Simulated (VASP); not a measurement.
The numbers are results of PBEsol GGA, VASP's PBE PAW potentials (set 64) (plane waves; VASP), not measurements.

VASP input:

### KPOINTS
```
Automatic mesh
0
Gamma
9 9 9
0 0 0
```

File POSCAR:
```
GaSb
4.3196060
  0.0000000000   0.7071067695   0.7071067695
  0.7071067695   0.0000000000   0.7071067695
  0.7071067695   0.7071067695   0.0000000000
Ga Sb
1 1
direct
  0.0000000000   0.0000000000   0.0000000000
  0.2500000000   0.2500000000   0.2500000000
```

INCAR:
```
SIGMA = 0.1   # width (eV)
GGA = PS
ISIF = 3
LREAL = .FALSE.   # projection in real space or not
ENCUT = 530
NSW = 1
NFREE = 2
ISMEAR = 1   # Methfessel-Paxton
EDIFF = 1E-7
LWAVE = .FALSE.
PREC = Accurate
LMAXMIX = 4
ALGO = Normal
IBRION = 6   # finite differences
LASPH = .TRUE.
NELM = 100   # most electronic steps
POTIM = 0.015
SYSTEM = GaSb
LCHARG = .FALSE.
```

POTCAR, in this order: Ga_d Sb (PBE.64 set). Program: vasp_std.

The run wrote:

**OUTCAR**
```


   1 f  =    6.546128 THz    41.130536 2PiTHz  218.355330 cm-1    27.072598 meV

   2 f  =    6.546128 THz    41.130536 2PiTHz  218.355330 cm-1    27.072598 meV

   3 f  =    6.546128 THz    41.130536 2PiTHz  218.355330 cm-1    27.072598 meV

   4 f/i=    0.006849 THz     0.043036 2PiTHz    0.228473 cm-1     0.028327 meV

   5 f/i=    0.006849 THz     0.043036 2PiTHz    0.228473 cm-1     0.028327 meV

   6 f/i=    0.006849 THz     0.043036 2PiTHz    0.228473 cm-1     0.028327 meV

 ELASTIC MODULI CONTR FROM IONIC RELAXATION (kBar)
 Direction    XX          YY          ZZ          XY          YZ          ZX
 --------------------------------------------------------------------------------
 XX          -0.0000     -0.0000     -0.0000     -0.0000      0.0000     -0.0000
 YY          -0.0000     -0.0000     -0.0000     -0.0000     -0.0000     -0.0000
 ZZ          -0.0000     -0.0000     -0.0000      0.0000     -0.0000     -0.0000
 XY          -0.0000     -0.0000      0.0000   -190.7008      0.0000      0.0000
 YZ           0.0000     -0.0000     -0.0000      0.0000   -190.7008      0.0000
 ZX          -0.0000     -0.0000     -0.0000      0.0000      0.0000   -190.7008
 --------------------------------------------------------------------------------

 TOTAL ELASTIC MODULI (kBar)
 Direction    XX          YY          ZZ          XY          YZ          ZX
 --------------------------------------------------------------------------------
 XX         794.4253    361.6011    361.6011     -0.0000     -0.0000      0.0000
 YY         361.6011    794.4253    361.6011     -0.0000     -0.0000     -0.0000
 ZZ         361.6011    361.6011    794.4253     -0.0000     -0.0000     -0.0000
 XY          -0.0000     -0.0000     -0.0000    377.2997      0.0000      0.0000
 YZ          -0.0000     -0.0000     -0.0000      0.0000    377.2997      0.0000
 ZX           0.0000     -0.0000     -0.0000      0.0000      0.0000    377.2997
 --------------------------------------------------------------------------------
```
(Selected blocks of OUTCAR.)


The compound is GaSb in the zinc blende structure. It was relaxed first.
